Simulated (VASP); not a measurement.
# YSi2 (P6/mmm) in VASP: further runs

The runs below take YSi2 through relaxation of shape and atoms at fixed volume, with PBEsol.

Everything below comes from runs of VASP 6.6.1. Logs are shortened: lines on timing, memory, paths and dates and some standing lists are left out, and cuts for length are marked.

## Step 1: The cell of the first run

The structure is hexagonal, space group P6/mmm (No. 191). The conventional cell has a = 4.102 Å, b = 4.102 Å, c = 3.909 Å, α = 90.00°, β = 90.00°, γ = 120.00°. Y (site symmetry 6/mmm) has 12 Si at 3.07 Å and 2 Y at 3.91 Å within 4.0 Å. Within 3.1 Å of Si (site symmetry -6m2) lie 3 Si at 2.37 Å and 6 Y at 3.07 Å.

## Step 2: Relaxation of shape and atoms at fixed volume, PBEsol (volume scaled by 1.020)

INCAR reads:

```
ALGO = Normal ; EDIFF = 1E-6
EDIFFG = -0.01 ; ENCUT = 600
GGA = PS ; IBRION = 2
ISIF = 4 ; ISMEAR = 0
LASPH = T ; LCHARG = F
LREAL = F ; LWAVE = F
NELM = 100 ; NSW = 60
PREC = Accurate ; SIGMA = 0.05
```

KPOINTS reads:

```
k-points
0
Gamma
  10 10 8
```

POSCAR reads:

```
YSi2
1.0
    4.1021168992      0.0000000000      0.0000000000
   -2.0510584496      3.5525374440      0.0000000000
    0.0000000000      0.0000000000      3.9089296537
Y Si
1 2
Direct
    0.0000000000      0.0000000000      0.0000000000
    0.3333333333      0.6666666667      0.5000000000
    0.6666666667      0.3333333333      0.5000000000
```

Potentials or basis: VASP PAW PBE potentials, release 64 (Y_sv, Si).

Launch:

```bash
$ cat potpaw_PBE.64/Y_sv/POTCAR potpaw_PBE.64/Si/POTCAR > POTCAR
$ mpirun -np 1 vasp_std > vasp.out
```

OUTCAR:

```text
EDIFF = 1E-6
   EDIFFG = -0.01
   ENCUT = 600
   GGA = PS
   IBRION = 2
   ISIF = 4
   ISMEAR = 0
   LASPH = T
   LREAL = F
   NELM = 100
   NSW = 60
   PREC = Accurate

 ion  position               nearest neighbor table
   1  0.000  0.000  0.000-   2 3.07   3 3.07   2 3.07   3 3.07   2 3.07   2 3.07   3 3.07   3 3.07
                             3 3.07   3 3.07   2 3.07   2 3.07
   2  0.333  0.667  0.500-   3 2.37   3 2.37   3 2.37   1 3.07   1 3.07   1 3.07   1 3.07   1 3.07
                             1 3.07
   3  0.667  0.333  0.500-   2 2.37   2 2.37   2 2.37   1 3.07   1 3.07   1 3.07   1 3.07   1 3.07
                             1 3.07

  LATTYP: Found a hexagonal cell.
 ALAT       =     4.1021168992
 C/A-ratio  =     0.9529054753

  Lattice vectors:

 A1 = (   4.1021168992,   0.0000000000,   0.0000000000)
 A2 = (  -2.0510584496,   3.5525374440,   0.0000000000)
 A3 = (   0.0000000000,   0.0000000000,   3.9089296537)

Analysis of symmetry for initial positions (statically):
=====================================================================
 Subroutine PRICEL returns:
 Original cell was already a primitive cell.

 Routine SETGRP: Setting up the symmetry group for a
 hexagonal supercell.

 Subroutine GETGRP returns: Found 24 space group operations
 (whereof 24 operations were pure point group operations)
 out of a pool of 24 trial point group operations.

The static configuration has the point symmetry D_6h.

Analysis of symmetry for dynamics (positions and initial velocities):
=====================================================================
 Subroutine PRICEL returns:
 Original cell was already a primitive cell.

 Routine SETGRP: Setting up the symmetry group for a
 hexagonal supercell.

 Subroutine GETGRP returns: Found 24 space group operations
 (whereof 24 operations were pure point group operations)
 out of a pool of 24 trial point group operations.

The dynamic configuration has the point symmetry D_6h.

 Subroutine INISYM returns: Found 24 space group operations
 (whereof 24 operations are pure point group operations),
 and found     1 'primitive' translations

----------------------------------------------------------------------------------------

                                     Primitive cell

  volume of cell :      56.9645

  direct lattice vectors                    reciprocal lattice vectors
     4.102116899  0.000000000  0.000000000     0.243776573  0.140744470  0.000000000
    -2.051058450  3.552537444  0.000000000     0.000000000  0.281488940  0.000000000
     0.000000000  0.000000000  3.908929654     0.000000000  0.000000000  0.255824507

  length of vectors
     4.102116899  4.102116899  3.908929654     0.281488940  0.281488940  0.255824507

  position of ions in fractional coordinates (direct lattice)
     0.000000000  0.000000000  0.000000000
     0.333333333  0.666666667  0.500000000
     0.666666667  0.333333333  0.500000000

  ion indices of the primitive-cell ions
   primitive index   ion index
                 1           1
                 2           2
                 3           3

----------------------------------------------------------------------------------------

 KPOINTS: k-points

Automatic generation of k-mesh.
 Grid dimensions read from file:
 generate k-points for:   10   10    8

 Generating k-lattice:

  Cartesian coordinates                     Fractional coordinates (reciprocal lattice)
     0.024377657  0.014074447  0.000000000     0.100000000 -0.000000000  0.000000000
     0.000000000  0.028148894  0.000000000     0.000000000  0.100000000  0.000000000
     0.000000000  0.000000000  0.031978063     0.000000000  0.000000000  0.125000000

  Length of vectors
     0.028148894  0.028148894  0.031978063

  Shift w.r.t. Gamma in fractional coordinates (k-lattice)
     0.000000000  0.000000000  0.000000000

 Subroutine IBZKPT returns following result:
 ===========================================

 Found     70 irreducible k-points:

 Following reciprocal coordinates:
            Coordinates               Weight
  0.000000  0.000000  0.000000      1.000000
  0.100000  0.000000  0.000000      6.000000
  0.200000  0.000000  0.000000      6.000000
  0.300000  0.000000  0.000000      6.000000
  0.400000  0.000000  0.000000      6.000000
  0.500000 -0.000000  0.000000      3.000000
[... 16 lines left out ...]
  0.300000  0.100000  0.125000     24.000000
  0.400000  0.100000  0.125000     24.000000
 [... further k-points ...]
   k-points           NKPTS =     70   k-points in BZ     NKDIM =     70   number of bands    NBANDS=     13
   number of dos      NEDOS =    301   number of ions     NIONS =      3
   total plane-waves  NPLWV =  41472
   dimension x,y,z NGX =    36 NGY =   36 NGZ =   32
   dimension x,y,z NGXF=    72 NGYF=   72 NGZF=   64
   ions per type =               1   2
   NGX,Y,Z   is equivalent  to a cutoff of  14.59, 14.59, 13.61 a.u.
   NGXF,Y,Z  is equivalent  to a cutoff of  29.18, 29.18, 27.22 a.u.
 SYSTEM =  unknown system
   PREC   = accura    normal or accurate (medium, high low for compatibility)
   ISTART =      0    job   : 0-new  1-cont  2-samecut
   ICHARG =      2    charge: 1-file 2-atom 10-const
   ISPIN  =      1    spin polarized calculation?
   LNONCOLLINEAR =      F non collinear calculations
   LSORBIT =      F    spin-orbit coupling
   LASPH  =      T    aspherical Exc in radial PAW
   ENCUT  =  600.0 eV  44.10 Ry    6.64 a.u.   8.19  8.19  7.81*2*pi/ulx,y,z
   NELM   =    100;   NELMIN=  2; NELMDL= -5     # of ELM steps
   EDIFF  = 0.1E-05   stopping-criterion for ELM
   LREAL  =      F    real-space projection
   EDIFFG = -.1E-01   stopping-criterion for IOM
   NSW    =     60    number of steps for IOM
   IBRION =      2    ionic relax: 0-MD 1-quasi-New 2-CG
   NFREE  =      1    steps in history (QN), initial steepest desc. (CG)
   ISIF   =      4    stress and relaxation
   ISYM   =      2    0-nonsym 1-usesym 2-fastsym
   POTIM  = 0.5000    time-step for ionic-motion
   TEBEG  =    0.0;   TEEND  =   0.0 temperature during run
   PSTRESS=    0.0 pullay stress
   NELECT =      19.0000    total number of electrons
   NUPDOWN=      -1.0000    fix difference up-down
   EMIN   =  10.00;   EMAX   =-10.00  energy-range for DOS
   EFERMI =   0.00;   METHOD = LEGACY
   ISMEAR =     0;   SIGMA  =   0.05  broadening in eV -4-tet -1-fermi 0-gaus
   EFERMI_NEDOS =   21; number of points for ismear=-14 and -15
   IALGO  =     38    algorithm
   IMIX   =      4    mixing-type and parameters
     AMIX     =   0.40;   BMIX     =  1.00
     AMIX_MAG =   1.60;   BMIX_MAG =  1.00
  volume/ion in A,a.u.               =      18.99       128.14
  Fermi-wavevector in a.u.,A,eV,Ry     =   1.135336  2.145474 17.537753  1.288988
  Thomas-Fermi vector in A             =   2.272041
   LORBIT       =      0    0 simple, 1 ext, 2 COOP (PROOUT), +10 PAW based schemes
   GGA     = PS    functional components
   LHFCALC =     F    Hartree Fock is set to
   AEXX    =    0.0000 exact exchange contribution
   IVDW    =     0    specifies the selected vdW correction
   LEPSILON=     F    determine dielectric tensor
   LRPA    =     F    only Hartree local field effects (RPA)
 conjugate gradient relaxation of ions
 non-spin polarized calculation
 Gauss-broadening in eV      SIGMA  =   0.05
  energy-cutoff  :      600.00
  volume of cell :       56.96
 maximum number of plane-waves:      1916
 NGX is ok and might be reduce to    36
   NGX = 17   NGY = 17   NGZ = 15

--------------------------------------- Ionic step        1  -------------------------------------------

 number of electron      19.0000000 magnetization

 Free energy of the ion-electron system (eV)
  ---------------------------------------------------
  ext. energy  EPLUGINS =         0.00000000
  ---------------------------------------------------
  free energy    TOTEN  =       -20.15953421 eV

  energy without entropy =      -20.15709953  energy(sigma->0) =      -20.15831687

------------------------ aborting loop because EDIFF is reached ----------------------------------------

  FORCE on cell =-STRESS in cart. coord.  units (eV):
  Direction    XX          YY          ZZ          XY          YZ          ZX
  --------------------------------------------------------------------------------------
  -------------------------------------------------------------------------------------
  Total       -0.6726630     -0.6726630     -0.5485423      0.0000000      0.0000000      0.0000000
  in kB      -18.9192339    -18.9192339    -15.4282315      0.0000000      0.0000000      0.0000000
  external PRESSURE =     -17.7555664 kB  Pullay stress =       0.0000000 kB
[... 59 lines left out ...]
  energy  without entropy=      -20.1571172614  energy(sigma->0) =      -20.15838641

--------------------------------------- Ionic step        3  -------------------------------------------

 number of electron      19.0000000 magnetization

 Free energy of the ion-electron system (eV)
  ---------------------------------------------------
  ext. energy  EPLUGINS =         0.00000000
  ---------------------------------------------------
  free energy    TOTEN  =       -20.15968752 eV

  energy without entropy =      -20.15705320  energy(sigma->0) =      -20.15837036

 E-fermi :   6.9908     XC(G=0): -10.6858

 val. band max:        6.9842977066   @ k =   0.3000   0.0000   0.2500
 cond. band min:       6.9955909674   @ k =   0.4000   0.1000   0.1250
 fundamental gap:      0.0112932608
 Fermi energy:         6.9908226012

 k-point     1 :       0.0000    0.0000    0.0000
  band No.  band energies     occupation
      1     -35.5172      2.00000
      2     -15.5418      2.00000
      3     -15.5418      2.00000
      4     -15.5326      2.00000
      5      -5.0389      2.00000
      6       3.5616      2.00000
      7       3.5616      2.00000
      8       5.0203      2.00000
      9       5.6318      2.00000
     10       5.6636      2.00000
     11       8.0471      0.00000
     12       8.0471      0.00000
     13       9.5851      0.00000
[... 353 lines left out ...]
 k-point    24 :       0.4000    0.1000    0.1250
  band No.  band energies     occupation
      1     -35.5070      2.00000
      2     -15.6964      2.00000
      3     -15.5853      2.00000
      4     -15.5339      2.00000
      5      -2.7637      2.00000
      6      -1.3310      2.00000
      7       2.4169      2.00000
      8       4.5937      2.00000
      9       5.1366      2.00000
     10       6.9956      0.89271
     11       8.9093      0.00000
     12       9.4430      0.00000
     13      10.1859      0.00000

 [... further k-points ...]
[... 5 lines left out ...]
  --------------------------------------------------------------------------------------
  -------------------------------------------------------------------------------------
  Total       -0.6150227     -0.6150227     -0.6163040      0.0000000      0.0000000      0.0000000
  in kB      -17.2980522    -17.2980522    -17.3340880      0.0000000      0.0000000      0.0000000
  external PRESSURE =     -17.3100641 kB  Pullay stress =       0.0000000 kB
[... 18 lines left out ...]
  FREE ENERGIE OF THE ION-ELECTRON SYSTEM (eV)
  ---------------------------------------------------
  free  energy   TOTEN  =       -20.1596875194 eV

  energy  without entropy=      -20.1570532009  energy(sigma->0) =      -20.15837036

 reached required accuracy - stopping structural energy minimisation
```

It took 45 s on 1 thread of Intel Xeon 6975P-C (Granite Rapids), shared host; peak memory 0.26 GiB.

What came out:

| Item | Value |
| --- | --- |
| Free energy | -20.1597 eV |
| Energy gained by relaxing | 0.1 meV/atom |
| Ionic steps | 3 |
| Pressure after relaxing | -1.7 GPa |

Step by step:
| step | energy change (eV) | largest force (eV/Å) | pressure (GPa) | volume (Å³) |
| --- | --- | --- | --- | --- |
| 1 | 0.0000 | 0.0000 | -1.78 | 56.96 |
| 2 | -0.0001 | 0.0000 | -1.76 | 56.96 |
| 3 | -0.0002 | 0.0000 | -1.73 | 56.96 |

Final structure:
```
CELL_PARAMETERS angstrom
4.09701 0.00000 0.00000
-2.04850 3.54811 0.00000
0.00000 0.00000 3.91868
ATOMIC_POSITIONS crystal
Y 0.00000 0.00000 0.00000
Si 0.33333 0.66667 0.50000
Si 0.66667 0.33333 0.50000
```

Caveat: the cell differs from its parent crystal (volume scaled by 1.020); the PAW data sets were made with another functional, which shifts forces and pressure a little.

## Step 3: Relaxation of shape and atoms at fixed volume, PBEsol (volume scaled by 1.040)

INCAR reads:

```
SYSTEM = YSi2
ALGO = Normal
EDIFF = 1E-7
EDIFFG = -0.01
ENCUT = 600
GGA = PS
IBRION = 2
ISIF = 4
ISMEAR = 0
LASPH = .TRUE.
LCHARG = .FALSE.
LREAL = .FALSE.
LWAVE = .FALSE.
NELM = 100
NSW = 60
PREC = Accurate
SIGMA = 0.05
```

KPOINTS reads:

```
k-points
0
G
  10 10 8
  0 0 0
```

POSCAR reads:

```
YSi2
1.0
    4.1246998920      0.0000000000      0.0000000000
   -2.0623499460      3.5720948895      0.0000000000
    0.0000000000      0.0000000000      3.9420522519
Y Si
1 2
Direct
    0.0000000000      0.0000000000      0.0000000000
    0.3333333333      0.6666666667      0.5000000000
    0.6666666667      0.3333333333      0.5000000000
```

Potentials or basis: VASP PAW PBE potentials, release 64 (Y_sv, Si).

Launch:

```bash
$ cat potpaw_PBE.64/Y_sv/POTCAR potpaw_PBE.64/Si/POTCAR > POTCAR
$ mpirun -np 1 vasp_std > vasp.out
```

Wall time 54 s (1 thread of Intel Xeon 6975P-C (Granite Rapids), shared host); peak memory 0.26 GiB.

The run converged. Its results:

```yaml
Free_energy: -20.1422 eV
Energy_gained_by_relaxing: 0.1 meV/atom
Ionic_steps: 3
Pressure_after_relaxing: -3.3 GPa
```

Step by step:
| step | energy change (eV) | largest force (eV/Å) | pressure (GPa) | volume (Å³) |
| --- | --- | --- | --- | --- |
| 1 | 0.0000 | 0.0000 | -3.35 | 58.08 |
| 2 | -0.0002 | 0.0000 | -3.31 | 58.08 |
| 3 | -0.0003 | 0.0000 | -3.28 | 58.08 |

Final structure:
```xyz
3
Lattice="4.1172 0.0000 0.0000 -2.0586 3.5656 0.0000 0.0000 0.0000 3.9563" Properties=species:S:1:pos:R:3 pbc="T T T"
Y     0.0000    0.0000    3.9563
Si    0.0000    2.3771    1.9782
Si    2.0586    1.1885    1.9782
```

Levels at points of the mesh, in eV from the Fermi level:
```
           k point  band 6  band 7  band 8  band 9  band 10  band 11  band 12  band 13
(0.00, 0.00, 0.00)   -3.35   -3.35   -1.99   -1.36    -1.31     1.07     1.07     2.56
(0.50, 0.00, 0.00)   -8.60   -3.82   -2.59   -2.21     1.07     1.63     2.68     2.81
(0.00, 0.00, 0.50)   -5.93   -2.42   -2.42   -1.11    -1.11    -0.30     0.59     0.59
(0.50, 0.00, 0.50)   -7.56   -4.40   -3.29   -3.19    -0.32     3.40     3.52     4.04
```

Caveat: the cell differs from its parent crystal (volume scaled by 1.040); the PAW data sets were made with another functional, which shifts forces and pressure a little.
